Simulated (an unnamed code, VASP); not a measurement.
Nb2S2N in VASP and in the unnamed code

```
Nb N S
1.0
     3.27315    0.00000    0.00000
    -1.63658    2.83463    0.00000
     0.00000    0.00000   36.11224
Nb N S
2 1 2
Direct
  0.33333 0.66667 0.50234
  0.66667 0.33333 0.43917
  0.00000 0.00000 0.47075
  0.66667 0.33333 0.54686
  0.33333 0.66667 0.39465
```

Alike in both runs: task single point; functional PBE; dispersion D3(BJ); k mesh 12 × 12 × 1; occupations gaussian, width 0.1 eV; no spin polarisation.

```csv
,VASP,unnamed code
version,VASP 6.6.1,unnamed code
potentials or method,"VASP PAW PBE potentials, release 64 (Nb_sv, N, S)","scalar-relativistic, plane waves, PAW"
plane-wave cutoff (eV),520,420
valence electrons in the cell,43,43
```

VASP gave:

- gap on the k mesh at the Fermi level (eV): none
- rms of the force components (eV/Å): 0.013
- dispersion energy (meV/atom): -373.6
- work function, face that differs most (eV): 5.29

Task: What did the unnamed code give for the same quantities?

Result: gap on the k mesh at the Fermi level (eV): none; rms of the force components (eV/Å): 0.000; dispersion energy (meV/atom): -373.5; work function, face that differs most (eV): 5.40.

Atom by atom the forces differ by 0.013 eV/Å (rms over components). A gap of «none» marks a metal or a gap that the smearing closes.
